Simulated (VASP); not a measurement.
A cell of VN (rock salt) near equilibrium:

```
CELL_PARAMETERS angstrom
      0.00000     2.06004     2.06004
      2.06004     0.00000     2.06004
      2.06004     2.06004     0.00000
ATOMIC_POSITIONS crystal
  V  0.00000 0.00000 0.00000
  N  0.50000 0.50000 0.50000
```

Computed with PBE GGA, VASP's PBE PAW potentials (set 64) (plane waves; VASP).

| run | ΔE (meV/atom) | σxx | σyy | σzz | largest shear component, with its sign (GPa) |
|---|---|---|---|---|---|
| as it is | 0.0 | -0.17 | -0.17 | -0.17 | 0.00 |
| after one change | 10.2 | 12.38 | 5.64 | 12.38 | 0.00 |
Stress is in GPa, positive when the cell is compressed.

### Question
Name the change that produced these shifts.
(A) biaxial strain of -1.5 % in the xz plane
(B) uniaxial strain of -2.0 % along z
(C) biaxial strain of -0.5 % in the xz plane
(D) biaxial strain of -4.0 % in the xz plane

### Answer
A, biaxial strain of -1.5 % in the xz plane

The compound is VN in the rock salt structure, which distorts at low temperature. The run is not spin-polarised, so no magnetic state was tried. VASP warned that the highest band is occupied, so more bands are needed.
